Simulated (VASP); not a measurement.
Input:

```xyz
2
Lattice="0.0000 3.0026 3.0026 3.0026 0.0000 3.0026 3.0026 3.0026 0.0000" Properties=species:S:1:pos:R:3 pbc="T T T"
Eu     0.0000     0.0000     0.0000
Se     3.0026     3.0026     3.0026
```

These are PBEsol GGA, VASP's PBE PAW potentials (set 64) (plane waves; VASP) values and carry that method's errors. Settings: 480 eV cut-off, 8×8×8 Γ-centred mesh, Gaussian smearing of 0.050 eV, potentials Eu_2 Se.

The 4f electrons are frozen in the core of the lanthanide potential, so 4f levels, which can set the real gap, and their magnetism are missing.

Each row applies one change to this cell, which was relaxed at other settings and keeps the small stress of the first row; at a fixed cut-off the stress holds a Pulay part, so it need not integrate to ΔE exactly. Stress is in GPa, positive when the cell is compressed; gaps are those on the k-mesh, and 0.00 means metallic.

```json
[
 {"change": "none", "ΔE (meV/atom)": "0.0", "σxx": "0.02", "σyy": "0.02", "σzz": "0.02", "largest shear component, with its sign (GPa)": "0.00", "gap (eV)": "1.50"},
 {"change": "isotropic strain of +3.0 %", "ΔE (meV/atom)": "33.5", "σxx": "-3.98", "σyy": "-3.98", "σzz": "-3.98", "largest shear component, with its sign (GPa)": "0.00", "gap (eV)": "1.75"},
 {"change": "shear strain γ_yz = -1.5 %", "ΔE (meV/atom)": "0.4", "σxx": "0.02", "σyy": "0.02", "σzz": "0.02", "largest shear component, with its sign (GPa)": "0.35", "gap (eV)": "1.46"},
 {"change": "shear strain γ_xz = -1.5 %", "ΔE (meV/atom)": "0.4", "σxx": "0.02", "σyy": "0.02", "σzz": "0.02", "largest shear component, with its sign (GPa)": "0.35", "gap (eV)": "1.46"},
 {"change": "isotropic strain of +1.0 %", "ΔE (meV/atom)": "3.9", "σxx": "-1.51", "σyy": "-1.51", "σzz": "-1.51", "largest shear component, with its sign (GPa)": "0.00", "gap (eV)": "1.59"}
]
```

Failed runs are left out, and for metals the shear rows, which the mesh's noise covers.

The structure comes from a computed database's EuSe entry (Fm-3m); how it stands against other phases isn't given here.
